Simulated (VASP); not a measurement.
Calculation: PBE GGA, VASP's PBE PAW potentials (set 64) (plane waves; VASP).

The input files of a VASP run:

### KPOINTS
```
kpoints
0
gamma
  10 10 7
0 0 0
```

INCAR:
```
SYSTEM = MnSb
PREC = Accurate
ENCUT = 500
EDIFF = 1E-6
NELM = 100
ALGO = Normal
LREAL = .FALSE.
LASPH = .TRUE.
ISMEAR = 1
SIGMA = 0.1
GGA = PE
LMAXMIX = 4
ISPIN = 2
MAGMOM = 3.2 3.2 -0.1 -0.1
LORBIT = 10
LWAVE = .FALSE.
LCHARG = .FALSE.
IBRION = 2
ISIF = 3
NSW = 40
EDIFFG = -0.02
PSTRESS = 450
```

### POSCAR
```
MnSb
1
    1.8357629894    -3.1796350085     0.0000000000
    1.8357629894     3.1796350085    -0.0000000000
    0.0000000000    -0.0000000000     4.7308249142
Mn Sb
2 2
Direct
  0.0000000000   0.0000000000   0.5000000000
  0.0000000000   0.0000000000   1.0000000000
  0.3333330000   0.6666670000   0.2500000000
  0.6666670000   0.3333330000   0.7500000000
```

POTCAR, in this order: Mn_pv Sb (PBE.64 set). Program: vasp_std.

What VASP printed:

OSZICAR:
```
...
DAV:  10    -0.233080328418E+02   -0.21334E-01   -0.89245E-02  6204   0.233E+00    0.846E-01
DAV:  11    -0.233161646654E+02   -0.81318E-02   -0.14750E-02  6441   0.828E-01    0.362E-01
DAV:  12    -0.233165140937E+02   -0.34943E-03   -0.10838E-03  6320   0.292E-01    0.186E-01
DAV:  13    -0.233168285409E+02   -0.31445E-03   -0.79205E-04  6463   0.222E-01    0.790E-02
DAV:  14    -0.233168831037E+02   -0.54563E-04   -0.15854E-04  6181   0.103E-01    0.552E-02
DAV:  15    -0.233168996094E+02   -0.16506E-04   -0.17871E-05  6388   0.320E-02    0.326E-02
DAV:  16    -0.233169145697E+02   -0.14960E-04   -0.46709E-05  6461   0.560E-02    0.276E-02
DAV:  17    -0.233169169988E+02   -0.24291E-05   -0.67566E-06  5797   0.203E-02    0.752E-03
DAV:  18    -0.233169179671E+02   -0.96834E-06   -0.17458E-06  3839   0.107E-02
   1 F= -.78051006E+01 E0= -.78046206E+01  d E =-.780510E+01  mag=     0.0011
       N       E                     dE             d eps       ncg     rms          rms(c)
DAV:   1    -0.502154988181E+02   -0.26899E+02   -0.24503E+02  5674   0.205E+02    0.551E+01
DAV:   2    -0.896286202846E+02   -0.39413E+02   -0.91432E+02  7031   0.238E+02    0.561E+01
DAV:   3    -0.271995486149E+02    0.62429E+02   -0.18627E+02  6640   0.113E+02    0.170E+01
DAV:   4    -0.256375241640E+02    0.15620E+01   -0.93736E+00  6666   0.219E+01    0.103E+01
DAV:   5    -0.253811271667E+02    0.25640E+00   -0.50996E-01  6271   0.499E+00    0.420E+00
DAV:   6    -0.253026003177E+02    0.78527E-01   -0.20236E-01  6455   0.436E+00    0.123E+00
DAV:   7    -0.253050374839E+02   -0.24372E-02   -0.17621E-02  5818   0.118E+00    0.646E-01
DAV:   8    -0.253025724855E+02    0.24650E-02   -0.84075E-03  6456   0.910E-01    0.898E-02
DAV:   9    -0.253025765775E+02   -0.40920E-05   -0.56021E-04  5715   0.161E-01    0.936E-02
DAV:  10    -0.253025541611E+02    0.22416E-04   -0.22021E-05  6434   0.316E-02    0.601E-02
DAV:  11    -0.253025469629E+02    0.71982E-05   -0.30283E-05  6051   0.373E-02    0.157E-02
DAV:  12    -0.253025471282E+02   -0.16531E-06   -0.18316E-06  4320   0.121E-02
   2 F= -.72810862E+01 E0= -.72808958E+01  d E =0.524014E+00  mag=    -0.0006
       N       E                     dE             d eps       ncg     rms          rms(c)
DAV:   1    -0.329913212359E+02   -0.76888E+01   -0.11087E+02  5943   0.124E+02    0.307E+01
DAV:   2    -0.339084725683E+02   -0.91715E+00   -0.11411E+02  5807   0.115E+02    0.290E+01
DAV:   3    -0.245984348364E+02    0.93100E+01   -0.74431E+01  5839   0.782E+01    0.938E+00
DAV:   4    -0.243081674523E+02    0.29027E+00   -0.24806E+00  5674   0.104E+01    0.490E+00
DAV:   5    -0.241898197973E+02    0.11835E+00   -0.14489E-01  6291   0.348E+00    0.336E+00
DAV:   6    -0.241312659049E+02    0.58554E-01   -0.16633E-01  6152   0.357E+00    0.108E+00
DAV:   7    -0.241313109609E+02   -0.45056E-04   -0.62011E-03  5662   0.806E-01    0.693E-01
DAV:   8    -0.241313194850E+02   -0.85241E-05   -0.40234E-04  6534   0.161E-01    0.297E-01
DAV:   9    -0.241312782427E+02    0.41242E-04   -0.93264E-05  6129   0.101E-01    0.129E-01
DAV:  10    -0.241312614471E+02    0.16796E-04   -0.73414E-05  6233   0.892E-02    0.118E-02
DAV:  11    -0.241312618781E+02   -0.43108E-06   -0.47129E-06  5568   0.140E-02
   3 F= -.79122218E+01 E0= -.79115844E+01  d E =-.107121E+00  mag=     0.0001
       N       E                     dE             d eps       ncg     rms          rms(c)
DAV:   1    -0.241029397368E+02    0.28322E-01   -0.39258E-02  5934   0.248E+00    0.573E-01
DAV:   2    -0.241043900550E+02   -0.14503E-02   -0.48621E-02  6067   0.248E+00    0.598E-01
DAV:   3    -0.240996892172E+02    0.47008E-02   -0.15280E-02  6080   0.143E+00    0.713E-02
DAV:   4    -0.240996466980E+02    0.42519E-04   -0.57024E-04  5745   0.121E-01    0.306E-02
DAV:   5    -0.240996383423E+02    0.83557E-05   -0.24191E-05  6258   0.505E-02    0.179E-02
DAV:   6    -0.240996375743E+02    0.76796E-06   -0.24451E-06  4767   0.137E-02
   4 F= -.79124386E+01 E0= -.79117866E+01  d E =-.107338E+00  mag=     0.0000
       N       E                     dE             d eps       ncg     rms          rms(c)
DAV:   1    -0.245515846138E+02   -0.45195E+00   -0.11918E+01  5884   0.271E+01    0.514E+00
DAV:   2    -0.242012166765E+02    0.35037E+00   -0.82829E-01  6372   0.825E+00    0.211E+00
DAV:   3    -0.241677891163E+02    0.33428E-01   -0.34227E-01  6194   0.617E+00    0.171E+00
DAV:   4    -0.241323591814E+02    0.35430E-01   -0.10966E-01  6111   0.367E+00    0.289E-01
DAV:   5    -0.241307571304E+02    0.16021E-02   -0.69236E-03  5724   0.635E-01    0.179E-01
DAV:   6    -0.241306559353E+02    0.10120E-03   -0.33553E-04  6945   0.144E-01    0.966E-02
DAV:   7    -0.241306404944E+02    0.15441E-04   -0.11244E-04  5965   0.108E-01    0.152E-02
DAV:   8    -0.241306399773E+02    0.51710E-06   -0.55136E-06  5860   0.213E-02
   5 F= -.79868975E+01 E0= -.79868276E+01  d E =-.744589E-01  mag=     0.0000
       N       E                     dE             d eps       ncg     rms          rms(c)
DAV:   1    -0.241706577593E+02   -0.40017E-01   -0.15235E+00  5868   0.971E+00    0.179E+00
DAV:   2    -0.241261120697E+02    0.44546E-01   -0.90483E-02  6420   0.275E+00    0.754E-01
DAV:   3    -0.241207226451E+02    0.53894E-02   -0.39406E-02  6211   0.201E+00    0.557E-01
DAV:   4    -0.241171047853E+02    0.36179E-02   -0.11684E-02  6041   0.121E+00    0.942E-02
DAV:   5    -0.241169309059E+02    0.17388E-03   -0.67430E-04  5711   0.209E-01    0.574E-02
DAV:   6    -0.241169183391E+02    0.12567E-04   -0.39421E-05  6437   0.482E-02    0.282E-02
DAV:   7    -0.241169175654E+02    0.77372E-06   -0.11444E-05  6079   0.362E-02    0.525E-03
DAV:   8    -0.241169173031E+02    0.26227E-06   -0.44034E-07  2862   0.624E-03
   6 F= -.79935572E+01 E0= -.79936218E+01  d E =-.811186E-01  mag=    -0.0000
       N       E                     dE             d eps       ncg     rms          rms(c)
DAV:   1    -0.241155787304E+02    0.13388E-02   -0.90914E-03  5835   0.753E-01    0.136E-01
DAV:   2    -0.241153127528E+02    0.26598E-03   -0.51398E-04  6444   0.208E-01    0.585E-02
DAV:   3    -0.241152808134E+02    0.31939E-04   -0.23380E-04  6233   0.152E-01    0.422E-02
DAV:   4    -0.241152602147E+02    0.20599E-04   -0.65476E-05  6037   0.909E-02    0.719E-03
DAV:   5    -0.241152599502E+02    0.26451E-06   -0.36440E-06  4773   0.158E-02
   7 F= -.79935786E+01 E0= -.79936278E+01  d E =-.811400E-01  mag=    -0.0000
       N       E                     dE             d eps       ncg     rms          rms(c)
DAV:   1    -0.240762419139E+02    0.39018E-01   -0.80857E-02  5951   0.358E+00    0.827E-01
DAV:   2    -0.240792298581E+02   -0.29879E-02   -0.98395E-02  6017   0.357E+00    0.850E-01
DAV:   3    -0.240695188292E+02    0.97110E-02   -0.30826E-02  6013   0.205E+00    0.103E-01
DAV:   4    -0.240694351975E+02    0.83632E-04   -0.12126E-03  5842   0.174E-01    0.450E-02
DAV:   5    -0.240694149753E+02    0.20222E-04   -0.58983E-05  6247   0.796E-02    0.251E-02
DAV:   6    -0.240694136197E+02    0.13555E-05   -0.61624E-06  5789   0.231E-02    0.587E-03
DAV:   7    -0.240694129141E+02    0.70567E-06   -0.12922E-06  3724   0.115E-02
   8 F= -.79933809E+01 E0= -.79934492E+01  d E =0.197686E-03  mag=     0.0000
       N       E                     dE             d eps       ncg     rms          rms(c)
DAV:   1    -0.241055048191E+02   -0.36091E-01   -0.40784E-02  5919   0.255E+00    0.586E-01
DAV:   2    -0.241070110413E+02   -0.15062E-02   -0.50348E-02  6021   0.255E+00    0.609E-01
DAV:   3    -0.241020761443E+02    0.49349E-02   -0.15507E-02  5996   0.145E+00    0.722E-02
DAV:   4    -0.241020381142E+02    0.38030E-04   -0.59519E-04  5877   0.122E-01    0.316E-02
DAV:   5    -0.241020261446E+02    0.11970E-04   -0.33015E-05  6309   0.601E-02    0.157E-02
DAV:   6    -0.241020275195E+02   -0.13749E-05   -0.32921E-06  4826   0.175E-02    0.443E-03
DAV:   7    -0.241020274352E+02    0.84304E-07   -0.81434E-07  2890   0.945E-03
   9 F= -.79936187E+01 E0= -.79936733E+01  d E =-.401088E-04  mag=    -0.0000
```

**OUTCAR**
```
------------------------ aborting loop because EDIFF is reached ----------------------------------------
  FORCE on cell =-STRESS in cart. coord.  units (eV):
  Direction    XX          YY          ZZ          XY          YZ          ZX
  --------------------------------------------------------------------------------------
  Total       16.1102283     16.1102330     16.1295577     -0.0000000      0.0000000      0.0000000
  in kB      450.0508315    450.0509639    450.5908126     -0.0000000      0.0000000      0.0000000
  external PRESSURE =       0.2308694 kB  Pullay stress =     450.0000000 kB
  volume of cell :       57.35
      direct lattice vectors                 reciprocal lattice vectors
     1.905829883 -3.300994672  0.000000000     0.262352902 -0.151469496  0.000000000
     1.905829883  3.300994672 -0.000000000     0.262352902  0.151469496  0.000000000
    -0.000000000  0.000000000  4.558183003     0.000000000  0.000000000  0.219385663
 POSITION                                       TOTAL-FORCE (eV/Angst)
 -----------------------------------------------------------------------------------
      1.90583      3.30099      2.27909         0.000000     -0.000000      0.000000
      1.90583      3.30099     -0.00000         0.000000      0.000000      0.000000
      1.90583      1.10033      1.13955        -0.000000      0.000000     -0.000000
      1.90583     -1.10033      3.41864        -0.000000     -0.000000      0.000000
 -----------------------------------------------------------------------------------
    total drift:                                0.000000      0.000000      0.000000
  FREE ENERGIE OF THE ION-ELECTRON SYSTEM (eV)
  ---------------------------------------------------
  free  energy   TOTEN  =       -24.1020274352 eV

  energy  without entropy=      -24.1021912739  energy(sigma->0) =      -24.10208205
  enthalpy is  TOTEN    =        -7.9936187328 eV   P V=       16.1084087024

 total charge

# of ion       s       p       d       tot
------------------------------------------
    1        0.397   6.432   5.474  12.304
    2        0.397   6.432   5.474  12.304
    3        1.112   1.430   0.130   2.672
    4        1.112   1.430   0.130   2.672
--------------------------------------------------
tot          3.019  15.725  11.209  29.953

 magnetization (x)

# of ion       s       p       d       tot
------------------------------------------
    1       -0.000  -0.000  -0.000  -0.000
    2       -0.000  -0.000  -0.000  -0.000
    3       -0.000   0.000  -0.000   0.000
    4       -0.000   0.000  -0.000   0.000
--------------------------------------------------
tot         -0.000   0.000  -0.000  -0.000

 reached required accuracy - stopping structural energy minimisation
```
(Selected blocks of OUTCAR.)

CONTCAR:
```
MnSb
   1.00000000000000
     1.9058298825557605   -3.3009946724129007    0.0000000000000000
     1.9058298825557605    3.3009946724129007   -0.0000000000000000
    -0.0000000000000000    0.0000000000000000    4.5581830028127310
  Mn              Sb
     2     2
Direct
     0.0000000000000000    1.0000000000000000    0.5000000000000000
     0.0000000000000000    1.0000000000000000    0.0000000000000000
     0.3333330000000032    0.6666669999999968    0.2500000000000000
     0.6666669999999968    0.3333330000000032    0.7500000000000000
```

Energy and stress use the plane-wave basis of the starting cell.

The compound is MnSb in the NiAs type structure. This run relaxes it under an external pressure of 45 GPa. Symmetry was kept, so distortions that lower it aren't found.
